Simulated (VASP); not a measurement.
# GeBr2 in VASP: single point with LDA

Aim: the single point of GeBr2 with LDA.

All numbers are computed with VASP 6.6.1; they aren't measurements. Logs are shortened: lines on timing, memory, paths and dates and some standing lists are left out, and cuts for length are marked.

## (1) The cell of the first run

The cell holds a sheet with vacuum, 3 atoms: a = 4.050 Å, b = 4.050 Å, c = 20.000 Å, α = 90.00°, β = 90.00°, γ = 120.00°.

## (2) Single point, LDA

The input, INCAR:

```
PREC = Accurate ; ENCUT = 520
EDIFF = 1E-6 ; ISMEAR = 0
SIGMA = 0.1 ; LREAL = False
LASPH = True ; NELM = 60
ALGO = Normal ; ISIF = 2
LWAVE = False ; LCHARG = False
NBANDS = 21
```

The input, KPOINTS:

```
Automatic mesh
0
Gamma
  6 6 1
```

The input, POSCAR:

```
GeBr2
1.0
    4.0500000000      0.0000000000      0.0000000000
   -2.0250000000      3.5074000000      0.0000000000
    0.0000000000      0.0000000000     20.0000000000
Ge Br
1 2
Direct
    0.0000000000      0.0000000000      0.5000000000
    0.3333330000      0.6666670000      0.5750000000
    0.6666670000      0.3333330000      0.4250000000
```

Potentials or basis: VASP PAW LDA potentials, release 64 (Ge_d, Br).

Command:

```sh
$ cat potpaw_LDA.64/Ge_d/POTCAR potpaw_LDA.64/Br/POTCAR > POTCAR
$ mpirun -np 1 vasp_std > vasp.out
```

OUTCAR:

```text
PREC = Accurate
   ENCUT = 520
   EDIFF = 1E-6
   ISMEAR = 0
   LREAL = False
   LASPH = True
   NELM = 60
   ISIF = 2

 ion  position               nearest neighbor table
   1  0.000  0.000  0.500-   2 2.78   3 2.78   2 2.78   3 2.78   3 2.78   2 2.78
   2  0.333  0.667  0.575-   1 2.78   1 2.78   1 2.78
   3  0.667  0.333  0.425-   1 2.78   1 2.78   1 2.78

  LATTYP: Found a hexagonal cell.
 ALAT       =     4.0500000000
 C/A-ratio  =     4.9382716049

  Lattice vectors:

 A1 = (   4.0500000000,   0.0000000000,   0.0000000000)
 A2 = (  -2.0250000000,   3.5074000000,   0.0000000000)
 A3 = (   0.0000000000,   0.0000000000,  20.0000000000)

Analysis of symmetry for initial positions (statically):
=====================================================================
 Subroutine PRICEL returns:
 Original cell was already a primitive cell.

 Routine SETGRP: Setting up the symmetry group for a
 hexagonal supercell.

 Subroutine GETGRP returns: Found 12 space group operations
 (whereof 12 operations were pure point group operations)
 out of a pool of 24 trial point group operations.

The static configuration has the point symmetry D_3d.

Analysis of symmetry for dynamics (positions and initial velocities):
=====================================================================
 Subroutine PRICEL returns:
 Original cell was already a primitive cell.

 Routine SETGRP: Setting up the symmetry group for a
 hexagonal supercell.

 Subroutine GETGRP returns: Found 12 space group operations
 (whereof 12 operations were pure point group operations)
 out of a pool of 24 trial point group operations.

The dynamic configuration has the point symmetry D_3d.

 Subroutine INISYM returns: Found 12 space group operations
 (whereof 12 operations are pure point group operations),
 and found     1 'primitive' translations

----------------------------------------------------------------------------------------

                                     Primitive cell

  volume of cell :     284.0994

  direct lattice vectors                    reciprocal lattice vectors
     4.050000000  0.000000000  0.000000000     0.246913580  0.142555739  0.000000000
    -2.025000000  3.507400000  0.000000000     0.000000000  0.285111479  0.000000000
     0.000000000  0.000000000 20.000000000     0.000000000  0.000000000  0.050000000

  length of vectors
     4.050000000  4.049997501 20.000000000     0.285111303  0.285111479  0.050000000

  position of ions in fractional coordinates (direct lattice)
     0.000000000  0.000000000  0.500000000
     0.333333000  0.666667000  0.575000000
     0.666667000  0.333333000  0.425000000

  ion indices of the primitive-cell ions
   primitive index   ion index
                 1           1
                 2           2
                 3           3

----------------------------------------------------------------------------------------

 KPOINTS: Automatic mesh

Automatic generation of k-mesh.
 Grid dimensions read from file:
 generate k-points for:    6    6    1

 Generating k-lattice:

  Cartesian coordinates                     Fractional coordinates (reciprocal lattice)
     0.041152263  0.023759290  0.000000000     0.166666667  0.000000000  0.000000000
     0.000000000  0.047518580  0.000000000     0.000000000  0.166666667  0.000000000
     0.000000000  0.000000000  0.050000000     0.000000000  0.000000000  1.000000000

  Length of vectors
     0.047518550  0.047518580  0.050000000

  Shift w.r.t. Gamma in fractional coordinates (k-lattice)
     0.000000000  0.000000000  0.000000000

 Subroutine IBZKPT returns following result:
 ===========================================

 Found      7 irreducible k-points:

 Following reciprocal coordinates:
            Coordinates               Weight
  0.000000  0.000000  0.000000      1.000000
  0.166667 -0.000000  0.000000      6.000000
  0.333333  0.000000  0.000000      6.000000
  0.500000  0.000000  0.000000      3.000000
  0.166667  0.166667  0.000000      6.000000
  0.333333  0.166667  0.000000     12.000000
  0.333333  0.333333  0.000000      2.000000
   k-points           NKPTS =      7   k-points in BZ     NKDIM =      7   number of bands    NBANDS=     21
   number of dos      NEDOS =    301   number of ions     NIONS =      3
   total plane-waves  NPLWV = 135000
   dimension x,y,z NGX =    30 NGY =   30 NGZ =  150
   dimension x,y,z NGXF=    60 NGYF=   60 NGZF=  300
   ions per type =               1   2
   NGX,Y,Z   is equivalent  to a cutoff of  12.31, 12.31, 12.47 a.u.
   NGXF,Y,Z  is equivalent  to a cutoff of  24.63, 24.63, 24.94 a.u.
 SYSTEM =  unknown system
   PREC   = accura    normal or accurate (medium, high low for compatibility)
   ISTART =      0    job   : 0-new  1-cont  2-samecut
   ICHARG =      2    charge: 1-file 2-atom 10-const
   ISPIN  =      1    spin polarized calculation?
   LNONCOLLINEAR =      F non collinear calculations
   LSORBIT =      F    spin-orbit coupling
   LASPH  =      T    aspherical Exc in radial PAW
   ENCUT  =  520.0 eV  38.22 Ry    6.18 a.u.   7.53  7.53 37.19*2*pi/ulx,y,z
   NELM   =     60;   NELMIN=  2; NELMDL= -5     # of ELM steps
   EDIFF  = 0.1E-05   stopping-criterion for ELM
   LREAL  =      F    real-space projection
   EDIFFG = 0.1E-04   stopping-criterion for IOM
   NSW    =      0    number of steps for IOM
   IBRION =     -1    ionic relax: 0-MD 1-quasi-New 2-CG
   NFREE  =      0    steps in history (QN), initial steepest desc. (CG)
   ISIF   =      2    stress and relaxation
   ISYM   =      2    0-nonsym 1-usesym 2-fastsym
   POTIM  = 0.5000    time-step for ionic-motion
   TEBEG  =    0.0;   TEEND  =   0.0 temperature during run
   PSTRESS=    0.0 pullay stress
   NELECT =      28.0000    total number of electrons
   NUPDOWN=      -1.0000    fix difference up-down
   EMIN   =  10.00;   EMAX   =-10.00  energy-range for DOS
   EFERMI =   0.00;   METHOD = LEGACY
   ISMEAR =     0;   SIGMA  =   0.10  broadening in eV -4-tet -1-fermi 0-gaus
   EFERMI_NEDOS =   21; number of points for ismear=-14 and -15
   IALGO  =     38    algorithm
   IMIX   =      4    mixing-type and parameters
     AMIX     =   0.40;   BMIX     =  1.00
     AMIX_MAG =   1.60;   BMIX_MAG =  1.00
  volume/ion in A,a.u.               =      94.70       639.07
  Fermi-wavevector in a.u.,A,eV,Ry     =   0.756201  1.429013  7.780360  0.571840
  Thomas-Fermi vector in A             =   1.854268
   LORBIT       =      0    0 simple, 1 ext, 2 COOP (PROOUT), +10 PAW based schemes
   GGA     = CA    functional components
   LHFCALC =     F    Hartree Fock is set to
   AEXX    =    0.0000 exact exchange contribution
   IVDW    =     0    specifies the selected vdW correction
   LEPSILON=     F    determine dielectric tensor
   LRPA    =     F    only Hartree local field effects (RPA)
 non-spin polarized calculation
 Gauss-broadening in eV      SIGMA  =   0.10
  energy-cutoff  :      520.00
  volume of cell :      284.10
 maximum number of plane-waves:      7689
   NGX = 15   NGY = 15   NGZ = 75

 number of electron      27.9999989 magnetization

 Free energy of the ion-electron system (eV)
  ---------------------------------------------------
  ext. energy  EPLUGINS =         0.00000000
  ---------------------------------------------------
  free energy    TOTEN  =       -10.92681781 eV

  energy without entropy =      -10.92681781  energy(sigma->0) =      -10.92681781

 E-fermi :  -3.7604     XC(G=0):  -3.1696

 val. band max:       -4.1939591241   @ k =   0.3333   0.3333   0.0000
 cond. band min:      -2.2884062383   @ k =   0.0000   0.0000   0.0000
 fundamental gap:      1.9055528859
 Fermi energy:        -3.7603605436

 k-point     1 :       0.0000    0.0000    0.0000
  band No.  band energies     occupation
      1     -28.2570      2.00000
      2     -28.2570      2.00000
      3     -28.2547      2.00000
      4     -28.2491      2.00000
      5     -28.2491      2.00000
      6     -18.9467      2.00000
[... 13 lines left out ...]
     20       2.6840      0.00000
     21       3.7266      0.00000

 k-point     2 :       0.1667   -0.0000    0.0000
  band No.  band energies     occupation
      1     -28.2585      2.00000
      2     -28.2568      2.00000
      3     -28.2541      2.00000
      4     -28.2492      2.00000
      5     -28.2483      2.00000
      6     -18.8173      2.00000
[... 13 lines left out ...]
     20       3.0865      0.00000
     21       3.3364      0.00000

 k-point     3 :       0.3333    0.0000    0.0000
  band No.  band energies     occupation
      1     -28.2615      2.00000
      2     -28.2566      2.00000
      3     -28.2530      2.00000
      4     -28.2491      2.00000
      5     -28.2464      2.00000
      6     -18.5105      2.00000
[... 13 lines left out ...]
     20       3.3816      0.00000
     21       4.0713      0.00000

 k-point     4 :       0.5000    0.0000    0.0000
  band No.  band energies     occupation
      1     -28.2630      2.00000
      2     -28.2566      2.00000
      3     -28.2528      2.00000
      4     -28.2488      2.00000
      5     -28.2453      2.00000
      6     -18.2936      2.00000
[... 13 lines left out ...]
     20       4.2588      0.00000
     21       4.5767      0.00000

 k-point     5 :       0.1667    0.1667    0.0000
  band No.  band energies     occupation
      1     -28.2602      2.00000
      2     -28.2571      2.00000
      3     -28.2531      2.00000
      4     -28.2492      2.00000
      5     -28.2470      2.00000
      6     -18.5976      2.00000
[... 13 lines left out ...]
     20       3.1856      0.00000
     21       3.6684      0.00000

 k-point     6 :       0.3333    0.1667    0.0000
  band No.  band energies     occupation
      1     -28.2618      2.00000
      2     -28.2576      2.00000
      3     -28.2523      2.00000
      4     -28.2487      2.00000
      5     -28.2461      2.00000
      6     -18.3143      2.00000
[... 13 lines left out ...]
     20       4.0959      0.00000
     21       4.2411      0.00000

 k-point     7 :       0.3333    0.3333    0.0000
  band No.  band energies     occupation
      1     -28.2599      2.00000
      2     -28.2599      2.00000
      3     -28.2517      2.00000
      4     -28.2475      2.00000
      5     -28.2475      2.00000
      6     -18.1552      2.00000
[... 13 lines left out ...]
     20       4.0216      0.00000
     21       4.5870      0.00000

------------------------ aborting loop because EDIFF is reached ----------------------------------------

  FORCE on cell =-STRESS in cart. coord.  units (eV):
  Direction    XX          YY          ZZ          XY          YZ          ZX
  --------------------------------------------------------------------------------------
  -------------------------------------------------------------------------------------
  Total       -0.6215830     -0.6215819      0.3852450     -0.0000000     -0.0000000      0.0000000
  in kB       -3.5054145     -3.5054087      2.1725875     -0.0000000     -0.0000000      0.0000000
  external PRESSURE =      -1.6127452 kB  Pullay stress =       0.0000000 kB

 VOLUME and BASIS-vectors are now :
 -----------------------------------------------------------------------------
  energy-cutoff  :      520.00
  volume of cell :      284.10
      direct lattice vectors                 reciprocal lattice vectors
     4.050000000  0.000000000  0.000000000     0.246913580  0.142555739  0.000000000
    -2.025000000  3.507400000  0.000000000     0.000000000  0.285111479  0.000000000
     0.000000000  0.000000000 20.000000000     0.000000000  0.000000000  0.050000000

 POSITION                                       TOTAL-FORCE (eV/Angst)
 -----------------------------------------------------------------------------------
      0.00000      0.00000     10.00000         0.000000      0.000000      0.000000
     -0.00000      2.33827     11.50000        -0.000000      0.000000      0.132234
      2.02500      1.16913      8.50000         0.000000      0.000000     -0.132234
 -----------------------------------------------------------------------------------
    total drift:                                0.000000      0.000000      0.000000

  FREE ENERGIE OF THE ION-ELECTRON SYSTEM (eV)
  ---------------------------------------------------
  free  energy   TOTEN  =       -10.9268178144 eV

  energy  without entropy=      -10.9268178144  energy(sigma->0) =      -10.92681781
```

It took 49 s on 1 thread of AMD EPYC 7R43 (Zen 3), shared host; peak memory 0.22 GiB.

What came out:

```yaml
Free_energy: -10.9268 eV
Largest_force: 0.132 eV/Å
Band_gap_on_the_k_mesh: 1.91 eV (least direct gap 2.69 eV)
```

Forces on the atoms (eV/Å):
```
Ge   0.000  0.000  0.000
Br   0.000  0.000  0.132
Br   0.000  0.000 -0.132
```
